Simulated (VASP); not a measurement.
# Which face does Cu expose?, part 2 of 5

How do surface energy, work function and relaxation of Cu depend on the face?

VASP 6.6.1; PBEsol; plane waves and PAW (Cu).

So far. Step 3 (The bulk reference, job self-consistent run, k-mesh …): The run ends at a pressure of 0.80 GPa.

## (4) Surface relaxation, 7 atoms, face Cu(111)

System of this step: Cu(111). The cell holds 7 atoms: 7 Cu. Cell: a = 2.520 Å, b = 2.520 Å, c = 27.346 Å, α = 90.0°, β = 90.0°, γ = 60.0°. It derives from Cu. 7 layers of fcc Cu, cut at this functional's lattice. Vacuum lies along c.

All atoms relax at the fixed cell.

INCAR

```
SYSTEM = Cu
PREC = Normal
ENCUT = 330
EDIFF = 1E-05
NELM = 120
ISMEAR = 1
SIGMA = 0.15
LREAL = .FALSE.
ALGO = Fast
GGA = PS
NBANDS = 47
LASPH = .TRUE.
LORBIT = 11
LWAVE = .FALSE.
LCHARG = .FALSE.
KPAR = 4
IBRION = 2
NSW = 40
ISIF = 2
EDIFFG = -0.03
POTIM = 0.4
MAXMIX = 40
```

POSCAR

```
Cu
1.0
    2.5200273475      0.0000000000      0.0000000000
    1.2600136738      2.1824077012      0.0000000000
    0.0000000000      0.0000000000     27.3455622785
Cu
7
Direct
    0.0000000000      0.0000000000      0.2742675400
    0.3333333300      0.3333333300      0.3495116900
    0.6666666700      0.6666666700      0.4247558500
    0.0000000000      0.0000000000      0.5000000000
    0.3333333300      0.3333333300      0.5752441500
    0.6666666700      0.6666666700      0.6504883100
    0.0000000000      0.0000000000      0.7257324600
```

KPOINTS

```
Automatic mesh
0
Gamma
15 15 1
0 0 0
```

Potentials, in the order of the species: Cu (PBE family, release 64).

Started as:

```sh
mpirun -np 4 vasp_std
```

Log:

```text
[banner, memory and clock lines left out]
running    4 mpi-ranks, on    1 nodes
 distrk:  each k-point on    1 cores,    4 groups
 distr:  one band on    1 cores,    1 groups

 POSCAR found type information on POSCAR Cu
 POSCAR found :  1 types and       7 ions
 [... a notice as in an earlier step ...]

 LDA part: xc-table for (Slater+PW92), standard interpolation
 POSCAR, INCAR and KPOINTS ok, starting setup
 FFT: planning ... GRIDC
 FFT: planning ... GRID_SOFT
 FFT: planning ... GRID
 WAVECAR not read
 entering main loop
       N       E                     dE             d eps       ncg     rms          rms(c)
DAV:   1     0.620169712461E+03    0.62017E+03   -0.26224E+04  2570   0.177E+03
DAV:   2     0.342287140210E+02   -0.58594E+03   -0.56864E+03  2538   0.396E+02
DAV:   3    -0.341863823132E+02   -0.68415E+02   -0.63606E+02  2643   0.189E+02
DAV:   4    -0.363235814867E+02   -0.21372E+01   -0.21279E+01  2833   0.442E+01
DAV:   5    -0.363775102911E+02   -0.53929E-01   -0.53900E-01  2949   0.556E+00    0.219E+01
RMM:   6    -0.317396439732E+02    0.46379E+01   -0.78296E+01  2551   0.107E+02    0.116E+01
RMM:   7    -0.291509898050E+02    0.25887E+01   -0.16290E+01  2541   0.526E+01    0.209E+00
RMM:   8    -0.292734403430E+02   -0.12245E+00   -0.91047E-01  2585   0.685E+00    0.248E+00
RMM:   9    -0.291241432440E+02    0.14930E+00   -0.32730E-01  2568   0.578E+00    0.392E-01
RMM:  10    -0.291234692312E+02    0.67401E-03   -0.10560E-01  2657   0.243E+00    0.432E-01
RMM:  11    -0.291227713681E+02    0.69786E-03   -0.25829E-02  2616   0.137E+00    0.173E-01
RMM:  12    -0.291222056939E+02    0.56567E-03   -0.95563E-03  2715   0.727E-01    0.123E-01
RMM:  13    -0.291220966193E+02    0.10907E-03   -0.27153E-03  2575   0.450E-01    0.409E-02
RMM:  14    -0.291221008636E+02   -0.42443E-05   -0.11196E-03  2783   0.262E-01    0.436E-02
RMM:  15    -0.291220984847E+02    0.23789E-05   -0.32382E-04  2583   0.155E-01    0.146E-02
RMM:  16    -0.291221634672E+02   -0.64983E-04   -0.16465E-04  2516   0.966E-02    0.136E-02
RMM:  17    -0.291222713364E+02   -0.10787E-03   -0.76932E-05  2083   0.622E-02    0.575E-03
RMM:  18    -0.291223151190E+02   -0.43783E-04   -0.31376E-05  1700   0.413E-02    0.679E-03
RMM:  19    -0.291223345986E+02   -0.19480E-04   -0.18769E-05  1519   0.446E-02    0.491E-03
RMM:  20    -0.291223544498E+02   -0.19851E-04   -0.15865E-05  1470   0.436E-02    0.794E-03
RMM:  21    -0.291223618407E+02   -0.73909E-05   -0.10813E-05  1439   0.405E-02
   1 F= -.29122362E+02 E0= -.29123036E+02  d E =-.291224E+02
 curvature:   0.00 expect dE= 0.000E+00 dE for cont linesearch  0.000E+00
 trial: gam= 0.00000 g(F)=  0.699E-03 g(S)=  0.000E+00 ort = 0.000E+00 (trialstep = 0.100E+01)
 search vector abs. value=  0.699E-03
 bond charge predicted
       N       E                     dE             d eps       ncg     rms          rms(c)
DAV:   1    -0.291227087630E+02   -0.35431E-03   -0.15459E-01  2874   0.191E+00    0.281E-02
RMM:   2    -0.291228533758E+02   -0.14461E-03   -0.18153E-03  2562   0.445E-01    0.188E-02
RMM:   3    -0.291229334175E+02   -0.80042E-04   -0.86037E-04  3057   0.204E-01    0.203E-02
RMM:   4    -0.291229440597E+02   -0.10642E-04   -0.10419E-04  2327   0.658E-02    0.234E-02
RMM:   5    -0.291229449908E+02   -0.93118E-06   -0.39646E-05  1894   0.706E-02
   2 F= -.29122945E+02 E0= -.29123604E+02  d E =-.583150E-03
[...]
3 F= -.29123385E+02 E0= -.29124033E+02  d E =-.102310E-02
 curvature:  -1.18 expect dE=-0.941E-04 dE for cont linesearch -0.252E-04
 ZBRENT: extrapolating
 opt :   2.9557  next Energy=   -29.123421 (dE=-0.106E-02)
 bond charge predicted
       N       E                     dE             d eps       ncg     rms          rms(c)
DAV:   1    -0.291233598422E+02    0.25657E-04   -0.54556E-02  2713   0.113E+00    0.395E-02
RMM:   2    -0.291233976359E+02   -0.37794E-04   -0.60243E-04  2549   0.266E-01    0.373E-02
RMM:   3    -0.291234244128E+02   -0.26777E-04   -0.26208E-04  2512   0.117E-01    0.415E-02
RMM:   4    -0.291234263049E+02   -0.18920E-05   -0.40972E-05  1728   0.626E-02
   4 F= -.29123426E+02 E0= -.29124068E+02  d E =-.106446E-02
 curvature:  -1.70 expect dE=-0.185E-03 dE for cont linesearch -0.314E-04
 trial: gam= 0.00000 g(F)=  0.109E-03 g(S)=  0.000E+00 ort =-0.114E-03 (trialstep = 0.139E+01)
 search vector abs. value=  0.109E-03
 reached required accuracy - stopping structural energy minimisation
```

Elapsed: 21 s, on 4 MPI ranks of Intel Xeon 6975P-C (Granite Rapids), shared host; peak memory 0.73 GiB; 81 s of CPU time.

OUTCAR, selected parts (step 4):

```text
  LATTYP: Found a hexagonal cell.
 ALAT       =     2.5200273476
 C/A-ratio  =    10.8512958421

 Subroutine GETGRP returns: Found 12 space group operations
 (whereof 12 operations were pure point group operations)

The static configuration has the point symmetry D_3d.

 Found     27 irreducible k-points:

   k-points           NKPTS =     27   k-points in BZ     NKDIM =     27   number of bands    NBANDS=     47

   dimension x,y,z NGX =    12 NGY =   12 NGZ =  126
   dimension x,y,z NGXF=    24 NGYF=   24 NGZF=  252

   ENCUT  =  330.0 eV  24.25 Ry    4.92 a.u.   3.73  3.73 40.50*2*pi/ulx,y,z

   NELECT =      77.0000    total number of electrons

 E-fermi :   1.9502

 k-point     1 :       0.0000    0.0000    0.0000
  band No.  band energies     occupation
    ...
     39       0.1988      2.00000
     40       0.2224      2.00000
     41       0.2224      2.00000
     42       1.0497      2.00000
     43       1.3741      2.00000
     44       6.1659      0.00000
     45       6.6273      0.00000
     46       6.8603      0.00000
     47       8.0135      0.00000

 k-point     2 :       0.0667    0.0000    0.0000
  band No.  band energies     occupation
    ...
     39       0.1992      2.00000
     40       0.2239      2.00000
     41       0.3856      2.00000
     42       1.4081      2.00000
     43       1.7997      2.05084
     44       6.2664      0.00000
     45       6.7580      0.00000
     46       6.9740      0.00000
     47       8.1472      0.00000

  Total       -1.0128189     -1.0128189      0.5568701     -0.0000000      0.0000000     -0.0000000
  in kB      -10.7898244    -10.7898244      5.9324831     -0.0000000      0.0000000     -0.0000000
  external PRESSURE =      -5.2157219 kB  Pullay stress =       0.0000000 kB

  energy-cutoff  :      330.00
  volume of cell :      150.39
      direct lattice vectors                 reciprocal lattice vectors
     2.520027348  0.000000000  0.000000000     0.396821090 -0.229104763  0.000000000
     1.260013674  2.182407701  0.000000000     0.000000000  0.458209527  0.000000000
     0.000000000  0.000000000 27.345562279     0.000000000  0.000000000  0.036569005

 POSITION                                       TOTAL-FORCE (eV/Angst)
 -----------------------------------------------------------------------------------
      1.26001      2.18241      7.50631        -0.000000     -0.000000     -0.011676
      1.26001      0.72747      9.54925        -0.000000     -0.000000      0.021279
      2.52003      1.45494     11.61229         0.000000     -0.000000     -0.028721
      3.78004      2.18241     13.67278         0.000000      0.000000      0.000000
      1.26001      0.72747     15.73327         0.000000      0.000000      0.028721
      2.52003      1.45494     17.79631         0.000000      0.000000     -0.021279
      0.00000      0.00000     19.83925         0.000000      0.000000      0.011676
 -----------------------------------------------------------------------------------
    total drift:                                0.000000      0.000000      0.000000

  FREE ENERGIE OF THE ION-ELECTRON SYSTEM (eV)
  ---------------------------------------------------
  free  energy   TOTEN  =       -29.1234263049 eV

  energy  without entropy=      -29.1253505869  energy(sigma->0) =      -29.12406773

 total charge
# of ion       s       p       d       tot
------------------------------------------
    1        0.467   0.322   9.177   9.966
    2        0.463   0.414   9.173  10.050
    3        0.463   0.417   9.167  10.047
    4        0.465   0.419   9.166  10.050
    5        0.463   0.417   9.167  10.047
    6        0.463   0.414   9.173  10.050
    7        0.467   0.322   9.177   9.966
--------------------------------------------------
tot          3.250   2.723  64.202  70.176

[... 1 part as in an earlier step ...]

[... 7 further parts left out ...]
```

CONTCAR:

```
Cu
   1.00000000000000
     2.5200273475000001    0.0000000000000000    0.0000000000000000
     1.2600136738000001    2.1824077011999998    0.0000000000000000
     0.0000000000000000    0.0000000000000000   27.3455622785000010
  Cu
     7
Direct
     0.0000000000000000    1.0000000000000000    0.2744983002899430
     0.3333333300000021    0.3333333300000021    0.3492065686840533
     0.6666666699999979    0.6666666699999979    0.4246499918578309
     1.0000000000000000    1.0000000000000000    0.5000000000000000
     0.3333333300000021    0.3333333300000021    0.5753500081421691
     0.6666666699999979    0.6666666699999979    0.6507934313159467
     0.0000000000000000    0.0000000000000000    0.7255016997100571
```

The run keeps the 12 symmetry operations of its start, so it cannot find a distortion of lower symmetry.

Relaxation path:

```
step  energy less that of the first step (eV)  largest force (eV/Å)
   1                                   0.0000                0.0731
   2                                  -0.0006                0.0379
   3                                  -0.0010                0.0308
   4                                  -0.0011                0.0287
```

The relaxed structure:

```cif
data_structure
_symmetry_space_group_name_H-M 'P 1'
_symmetry_Int_Tables_number 1
_cell_length_a 2.5200
_cell_length_b 2.5200
_cell_length_c 27.3456
_cell_angle_alpha 90.000
_cell_angle_beta 90.000
_cell_angle_gamma 60.000
_cell_volume 150.39
loop_
_atom_site_label
_atom_site_type_symbol
_atom_site_fract_x
_atom_site_fract_y
_atom_site_fract_z
_atom_site_occupancy
Cu1 Cu 0.00000 0.00000 0.27450 1
Cu2 Cu 0.33333 0.33333 0.34921 1
Cu3 Cu 0.66667 0.66667 0.42465 1
Cu4 Cu 0.00000 0.00000 0.50000 1
Cu5 Cu 0.33333 0.33333 0.57535 1
Cu6 Cu 0.66667 0.66667 0.65079 1
Cu7 Cu 0.00000 0.00000 0.72550 1
```

Numbers from this step:

* electronic cycles: 35
* electrons: 77
* free energy (TOTEN): -29.12 eV
* energy at zero smearing: -29.12 eV
* Fermi energy: 1.950 eV

The run ended after 4 ionic steps, 0.001 eV below its first step, once the forces on the free atoms met EDIFFG = -0.03.

(Continued in part 3 of 5.)

[Lines on the potential files, build, host, timing and source positions are cut from VASP's logs without a mark.]

[Logs are printed without paths, hosts, clocks, repeated set-up lines and the standing remarks that a program may print on its own settings, such as how far it seeks lower states.]

[Hosts, paths, dates, database ids (printed as entryN), source tags and the programs' standing remarks are cut or masked in the printed files.]

[Runs that stopped without an error message from VASP are left out.]

[In band tables of VASP the shares of atoms and orbitals are scaled to a sum of 1 inside the atoms' spheres.]
